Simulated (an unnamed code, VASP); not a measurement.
## Cross-check of HfS2 (1T-HfS2 bilayer, AB) between VASP and the unnamed code

One calculation is typed for both programs; each brings its own data sets. How far apart do they land? Of the first pair: The structure shown is the start of the unnamed-code relaxation below; VASP solves that cell, so the two are compared at the walk's first step.

Method: plane waves, with VASP 6.6.1 beside it; LDA, in the unnamed code.

### Step 1. The starting structure

The cell holds 6 atoms: 4 S and 2 Hf. Its edges and angles: a = 3.640 Å, b = 3.640 Å, c = 42.649 Å, α = 90.0°, β = 90.0°, γ = 120.0°. Vacuum lies along c. The height across the vacuum is the one that the program set for its solve, not the one typed.

### Step 2. The unnamed code: relaxation, LDA

The unnamed code runs on its default PAW (the set named soft_2) files.

The two programs are compared at the cell with which this relaxation starts, whose forces are those of its first step.

The input, input.yaml:

```yaml
crystal:
  lattice:
    - [3.64, 0.0, 0.0]
    - [-1.82, 3.1523324698, 0.0]
    - [0.0, 0.0, 27.4243183815]
  atoms:
    - { symbol: S, position: [0.6666666667, 0.3333333333, 0.3281758866] }
    - { symbol: Hf, position: [0.0, 0.0, 0.3867399528] }
    - { symbol: S, position: [0.3333333333, 0.6666666667, 0.4453040189] }
    - { symbol: S, position: [0.0, 0.0, 0.5546959811] }
    - { symbol: Hf, position: [0.3333333333, 0.6666666667, 0.6132600472] }
    - { symbol: S, position: [0.6666666667, 0.3333333333, 0.6718241134] }
  periodic: [true, true, false]
kpoints:
  mp_grid: { grid: [12, 12, 1] }
hamiltonian:
  xc: lda
scf:
  occupations: { method: fermi_dirac, width: 0.05 }
  convergence: { dr2_threshold: 1.0e-09 }
relax:
  f_tol: 0.004
  max_steps: 90
  cell: {}
output:
  write_potential: true
  write_density: true
  volumetric_format: npy
```

Run with:

```bash
dft run input.yaml --threads 4 --pin off --max-ram 6144MiB --backend cpu --events-out ev --progress --plain --runs-dir out
```

Numbers of over 12 decimals in the logs are rounded to 6 here.

The log of the run:

```text
Warning: crystal.periodic: the lattice vector that does not repeat stood 0.000° off the slab's normal, 27.424 Å along it as the deck builds it. The run solves the slab on a vector along the normal, 42.649 Å long, with every atom where it was (on the deck's vector they left 18.00 Å outside them, and the widest stretch free of ions among them is 3.00 Å). A fractional position that the run reports is one of the run's ce [...]
Warning: relax.cell: scf.convergence.dr2_threshold = 1e-9 eV is looser than the 1.59022901952e-10 eV advised for a relaxation that steers and ends on the stress (1e-10 eV for each atom of the cell: 6, times the square of relax.cell.stress_2d_tol = 0.05 N/m over 19.4 Å (the atoms' height at the walk's start and 5 Å past either face), 2.574e-2 GPa, over a crystal's default 0.05). What an SCF threshold leaves in a stress goes as its square root, and in the free energy as the threshold itself, and one threshold admits the most on a small cell: [figures from the program's tests cut] Set scf.convergence.dr2_threshold to 1.59022901952e-10 eV or tighter. [rest of the remark cut]
crystal.periodic: the lattice vector that does not repeat stood 0.000° off the slab's normal, 27.424 Å along it as the deck builds it. The run solves the slab on a vector along the normal, 42.649 Å long, with every atom where it was (on the deck's vector they left 18.00 Å outside them, and the widest stretch free of ions among them is 3.00 Å). A fractional position that the run reports is one of the run's cell, which [...]
Engine: dft, aarch64-unknown-linux-gnu
Pseudopotentials: kind: paw
Pseudopotential: S, paw, valence charge 6, recommended cutoff 420 eV (normal), S.paw
Pseudopotential: Hf, paw, valence charge 26, recommended cutoff 420 eV (normal), Hf.paw
Functional definition: SPW92
  exchange = slater_x
  correlation = pw_c
Crystal: 6 atoms, lattice volume = 489.371 Å³
Basis set: ecut = 420 eV, 9419 PW (Γ)
Bands: 46, of which v1, the nominal top of the filled ones, is band 38 counted from 1 (37 counted from 0)
Symmetry: 12 space group operations
[...]
iter 1 solved again at ethr=1.58e-7 eV; its pass at ethr=3.10e-3 eV (dr2=1.20e-4 eV) is discarded
SCF iter   1: F=—  HF=-34441.193256 eV  |F-HF|=—  |Δ(HF+E_count)|=         —  Δρ=2.09e-5  dr2=2.41e-7  ethr=1.58e-7  ⟨swp⟩=6.3  Hψ=9894  notcnv=0
preconditioner: auto → Resta (q_TF=auto, 2.014 Å⁻¹)  ε∞=2.3  [insulator: Δε(μ)=0.801 eV  Ē_g=11.666 eV  σ=0.050 eV  W_gap=1.00  n_scr=26 (ndim 8)  ℏωp=13.3 eV  f_vac=0.716  D(μ)=0.00/eV (n_scr^D=0)  ε∞_Penn≈2.3  vacuum switching on, ρ_ref=9.9e-3 e/Å³]
SCF iter   2: F=—  HF=-34441.193419 eV  |F-HF|=—  |Δ(HF+E_count)|=   1.64e-4  Δρ=1.27e-5  dr2=2.61e-7  ethr=3.17e-10  ⟨swp⟩=4.4  Hψ=2805  notcnv=0
SCF iter   3: F=—  HF=-34441.193419 eV  |F-HF|=—  |Δ(HF+E_count)|=   6.08e-8  Δρ=6.76e-6  dr2=4.38e-8  ethr=3.17e-10  ⟨swp⟩=2.2  Hψ=1592  notcnv=0
SCF iter   4: F=—  HF=-34441.193419 eV  |F-HF|=—  |Δ(HF+E_count)|=   9.74e-9  Δρ=2.52e-6  dr2=2.26e-8  ethr=5.77e-11  ⟨swp⟩=3.3  Hψ=2096  notcnv=0
SCF iter   5: F=—  HF=-34441.193419 eV  |F-HF|=—  |Δ(HF+E_count)|=   2.24e-9  Δρ=6.16e-7  dr2=1.02e-9  ethr=2.98e-11  ⟨swp⟩=2.7  Hψ=1418  notcnv=0
SCF iter   6: F=-34441.193419 eV  HF=-34441.193419 eV  |F-HF|=5.53e-10  |Δ(HF+E_count)|=  3.93e-10  Δρ=2.36e-7  dr2=6.78e-10  ethr=1.32e-12  ⟨swp⟩=16.8  Hψ=7986  notcnv=0
SCF 5 converged in 6 iterations: F = -34441.193419 eV  dr2 = 6.78e-10
relax step   5: F+E_penalty+E_count = -34441.19341932 eV  Δ(F+E_penalty+E_count) = +7.176e-4 eV  max|allowed force component| = 1.568e-3 eV/Å  Δτ_max = 0.0000 Å  P = -0.011 N/m  Ω = 469.181 Å³  fix = [c, alpha, beta]  reactions: c -0.000 N/m  stress off target by 1.10e-2 N/m on what of the cell is left free  SCF on the basis re-selected at this cell (its energy is not comparable with the rows above)  (6 SCF iters)
basis re-selected at this cell: Δ(F+E_penalty+E_count) = +7.176e-4 eV, ΔP = +0.003 N/m vs the last step (what re-selecting the basis moved, of the pressure what is left beyond the Pulay correction that the steps carried, after the strain that the cell walked since its last selection, with what the two solves' SCF thresholds leave and, on support functions, any second-order correction that the steps lacked; it is no measure of the basis error at this ecutwfc). The dense FFT grid was sized anew with the basis: this SCF ran on 24×24×288 points, the steps before it on 25×25×288, so part of this shift can come from that change (see relax.cell in the input reference). [rest of the remark cut]
WARN: The output density's exchange-correlation potential varies sharply where the density is thin. Do not read a vacuum level from v_tot or v_xc, or from such a field of the output density. On a cell that repeats whose density bears no net charge and no dipole along the vacuum's axis use v_es (v_loc + v_h of the components); under efield.dipole_correction with no amplitude use v_es + v_field, which holds any externa [...]
SCF converged after 6 iterations
Free energy (F): -34441.193419 eV
Harris-Foulkes:  -34441.193419 eV  (|F-HF|=5.53e-10)
Internal energy: -34441.193403 eV  (E = F + TS)
E sigma→0 (E₀):  -34441.193411 eV
Entropy (-TS):   -0.000016 eV (-0.003 meV/atom)
Fermi energy:    -5.972232 eV
--- Per-component energies (eV) ---
  E_band       = -1585.418680
  E_kinetic    = 1276.048186
  E_local      = -353715.665567  (includes V_loc(G=0)·N_el)
  E_nonlocal   = -2346.102828
  E_hartree    = 175637.993716
  E_xc         = -980.876351
  E_vxc        = -885.047669  (∫ρ·V_xc dr)
  E_paw        = -15646.146918  (= ΣΔE_a)
  E_vpaw       = 2809.371288  (= ΣTr[D̂ρ^β])
  E_aug_tail   = 0.000003  (compensation charges beyond the density's cutoff)
  E_ewald      = 161328.029080
  E_core_change = 5.527275  (= ΣΔE_core)
  E_smearing   = -0.000016  (= −TS)
  E_closure    = -0.000000  (closes the sum)
  Σ components = -34441.193419   (vs F -34441.193419, Δ=0.00e0)
--- Forces (eV/Å), atoms counted from 1 ---
  atom   1  S     -0.00000000    -0.00000000     0.00116847
  atom   2  Hf     0.00000000     0.00000000     0.00101708
  atom   3  S     -0.00000000     0.00000000    -0.00156839
  atom   4  S      0.00000000    -0.00000000     0.00156839
  atom   5  Hf     0.00000000    -0.00000000    -0.00101708
  atom   6  S      0.00000000     0.00000000    -0.00116847
  max |Σ_I F_I| component: 1.85e-17 eV/Å
--- 2D stress c σ (N/m, compression-positive) ---
       -0.010999       0.000000       0.000000
        0.000000      -0.010999       0.000000
        0.000000       0.000000       0.000000
  P = ½ c Tr σ = -0.0110 N/m
--- Band table (eV; the first three rows and the last of 19) ---
  k-point 0: bands = [... 34 lower, -6.4325, -6.4325, -6.3540, -6.3540, -4.5327, -4.5327, -4.5150, -4.5150, ... 4 higher]
  k-point 1: bands = [... 34 lower, -6.9208, -6.7551, -6.6718, -6.5856, -4.5117, -4.4605, -4.2548, -4.2152, ... 4 higher]
  k-point 2: bands = [... 34 lower, -7.2056, -7.0982, -7.0035, -6.6831, -4.7284, -4.5955, -3.6981, -3.6419, ... 4 higher]
  k-point 18: bands = [... 34 lower, -8.4430, -8.4167, -8.0697, -8.0697, -3.7293, -3.7293, -2.9824, -2.8593, ... 4 higher]
  the weakly bound empty levels are not read free of the cell's end (no_gap_told)
--- Relaxed structure (4 steps of the walk, 4 accepted, 1 SCFs on fresh bases) ---
  F+E_penalty+E_count = -34441.19341932 eV   max|allowed force component| = 1.568e-3 eV/Å   (the final SCF, on the basis selected at the relaxed cell)
  cell:  # Å, volume = 469.1810 Å³
    - [3.564120, 0.0, 0.0]
    - [-1.782060, 3.086619, 0.0]
    - [0.0, 0.0, 42.648637]
  atoms:
    - { symbol: S, position: [0.666667, 0.333333, 0.218959] }
    - { symbol: Hf, position: [0, 0, 0.252668] }
    - { symbol: S, position: [0.333333, 0.666667, 0.286455] }
    - { symbol: S, position: [0, 0, 0.356574] }
    - { symbol: Hf, position: [0.333333, 0.666667, 0.390361] }
    - { symbol: S, position: [0.666667, 0.333333, 0.424070] }
```

Elapsed: 36 s, on 4 threads of Arm Neoverse V2, shared host; peak memory 1 GiB.

### Step 3. VASP: single point, LDA, start cell, pair 1

The same cell, functional (in two slightly different forms), mesh and smearing now go to VASP, with its own data sets.

Lines of VASP's logs that name or quote its potential files are left out.

The input, INCAR:

```
SYSTEM = HfS2
PREC = Accurate
ENCUT = 400
EDIFF = 1E-06
NELM = 120
ISMEAR = -1
SIGMA = 0.05
LREAL = .FALSE.
ALGO = Normal
GGA = CA
NBANDS = 28
LASPH = .TRUE.
LORBIT = 11
LWAVE = .FALSE.
LCHARG = .FALSE.
ISIF = 2
LDIPOL = .TRUE.
IDIPOL = 3
DIPOL = 0.5 0.5 0.322
LVHAR = .TRUE.
GGA_COMPAT = .FALSE.
EFERMI = MIDGAP
NELMDL = -8
KPAR = 2
```

The input, POSCAR:

```
HfS2
1.0
    3.6400000000      0.0000000000      0.0000000000
   -1.8200000000      3.1523320000      0.0000000000
    0.0000000000      0.0000000000     42.6486370000
S Hf
4 2
Direct
    0.6666666138      0.3333332276      0.2110266736
    0.3333333862      0.6666667724      0.2863434768
    0.0000000000      0.0000000000      0.3566857014
    0.6666666138      0.3333332276      0.4320025046
    0.0000000000      0.0000000000      0.2486850869
    0.3333333862      0.6666667724      0.3943441147
```

The input, KPOINTS:

```
Automatic mesh
0
Gamma
12 12 1
0 0 0
```

Potentials, in the order of the species: S and Hf_pv (LDA family, release 64).

Run with:

```bash
mpirun -np 2 vasp_std
```

The log of the run:

```text
[banner, memory and clock lines left out]
running    2 mpi-ranks, on    1 nodes
 distrk:  each k-point on    1 cores,    2 groups
 distr:  one band on    1 cores,    1 groups

 POSCAR found type information on POSCAR S Hf
 POSCAR found :  2 types and       6 ions
 LDA part: xc-table for (Slater(with rela. corr.)+CA(PZ))
 , standard interpolation
 POSCAR, INCAR and KPOINTS ok, starting setup
 FFT: planning ... GRIDC
 FFT: planning ... GRID_SOFT
 FFT: planning ... GRID
 WAVECAR not read
 entering main loop
       N       E                     dE             d eps       ncg     rms          rms(c)
DAV:   1     0.253280876475E+03    0.25328E+03   -0.16869E+04  1360   0.959E+02
DAV:   2    -0.148794135971E+02   -0.26816E+03   -0.26355E+03  1460   0.208E+02
DAV:   3    -0.514535352918E+02   -0.36574E+02   -0.36319E+02  1208   0.750E+01
DAV:   4    -0.526536676488E+02   -0.12001E+01   -0.11942E+01  1440   0.160E+01
DAV:   5    -0.526816680479E+02   -0.28000E-01   -0.27968E-01  1432   0.240E+00
DAV:   6    -0.526826834845E+02   -0.10154E-02   -0.10152E-02  1476   0.446E-01
DAV:   7    -0.526827346164E+02   -0.51132E-04   -0.51130E-04  1496   0.838E-02
DAV:   8    -0.526827360071E+02   -0.13906E-05   -0.13907E-05  1332   0.138E-02    0.592E+01
DAV:   9    -0.488597866973E+02    0.38229E+01   -0.14600E+01  1148   0.135E+01    0.454E+01
DAV:  10    -0.488046308008E+02    0.55156E-01   -0.49712E+00  1212   0.110E+01    0.126E+01
DAV:  11    -0.486011436581E+02    0.20349E+00   -0.87569E-01  1168   0.465E+00    0.338E+00
DAV:  12    -0.485805902894E+02    0.20553E-01   -0.15626E-01  1268   0.187E+00    0.818E-01
DAV:  13    -0.485802386036E+02    0.35169E-03   -0.24082E-02  1288   0.762E-01    0.719E-01
DAV:  14    -0.485800809952E+02    0.15761E-03   -0.23417E-03  1332   0.226E-01    0.439E-01
[...]
DAV:  21    -0.485805655695E+02   -0.63952E-04   -0.28883E-06   996   0.467E-03    0.250E-03
DAV:  22    -0.485805884384E+02   -0.22869E-04   -0.84912E-07   780   0.272E-03    0.407E-03
DAV:  23    -0.485806064660E+02   -0.18028E-04   -0.25419E-07   672   0.166E-03    0.726E-04
DAV:  24    -0.485806170295E+02   -0.10564E-04   -0.34216E-07   720   0.142E-03    0.100E-03
DAV:  25    -0.485806230393E+02   -0.60098E-05   -0.11877E-07   644   0.868E-04    0.953E-04
DAV:  26    -0.485806257917E+02   -0.27525E-05   -0.64208E-08   604   0.577E-04    0.664E-04
DAV:  27    -0.485806276320E+02   -0.18403E-05   -0.50938E-08   628   0.596E-04    0.392E-04
DAV:  28    -0.485806277320E+02   -0.99955E-07   -0.10357E-08   568   0.290E-04
   1 F= -.48580628E+02 E0= -.48580555E+02  d E =-.146069E-03
```

(Continued in part 2 of 2.)

[Lines on the potential files, build, host, timing and source positions are cut from VASP's logs without a mark.]

[Logs are printed without paths, hosts, clocks, repeated set-up lines and the standing remarks that a program may print on its own settings, such as how far it seeks lower states.]

[Hosts, paths, dates, database ids (printed as entryN), source tags and the programs' standing remarks are cut or masked in the printed files.]

[VASP runs that did not converge can be left out without a line of their own.]
